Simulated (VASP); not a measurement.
VASP runs on WC (wc) share one base input (PBE GGA, plane waves, VASP's PBE PAW potentials (set 64)) and change the settings named in each case.

**INCAR**
```
# general
SYSTEM =WC
PREC   =Accurate
ENCUT  =700   # plane-wave cut-off (eV)
LREAL  =.FALSE.   # projection in real space or not
LASPH  =.TRUE.

# electronic loop
EDIFF  =1E-7
NELM   =100
ALGO   =Normal   # blocked Davidson
LMAXMIX=6   # l cut-off of mixed one-centre charges

# smearing
ISMEAR =1
SIGMA  =0.1

# functional
GGA    =PE

# ions
ISIF   =2   # forces and stress, cell fixed

# output
LWAVE  =.FALSE.
LCHARG =.FALSE.
```

File POSCAR:
```
WC
1
    1.4550000000    -2.5201340000     0.0000000000
    1.4550000000     2.5201340000     0.0000000000
    0.0000000000     0.0000000000     2.8400000000
W C
1 1
Direct
  0.0000000000   0.0000000000   0.0000000000
  0.3333330000   0.6666670000   0.5000000000
```

**KPOINTS**
```
Automatic mesh
0
Gamma
12 12 10
0 0 0
```

POTCAR, in this order: W_sv C (PBE.64 set). Program: vasp_std.

```csv
change,P (GPa),electronic steps
base run,5.22,13
"NBANDS = 10, NEDOS = 601",5.22,14
"NBANDS = 11, NEDOS = 601",5.21,14
"NBANDS = 13, NEDOS = 601",5.22,13
"NBANDS = 17, NEDOS = 601",5.22,13
"NBANDS = 25, NEDOS = 601",5.22,13
"NBANDS = 41, NEDOS = 601",5.22,13
"NBANDS = 73, NEDOS = 601",5.22,13
"NBANDS = 137, NEDOS = 601",5.22,13
```

The compound is WC in the wc structure. The cell was not relaxed at this level.
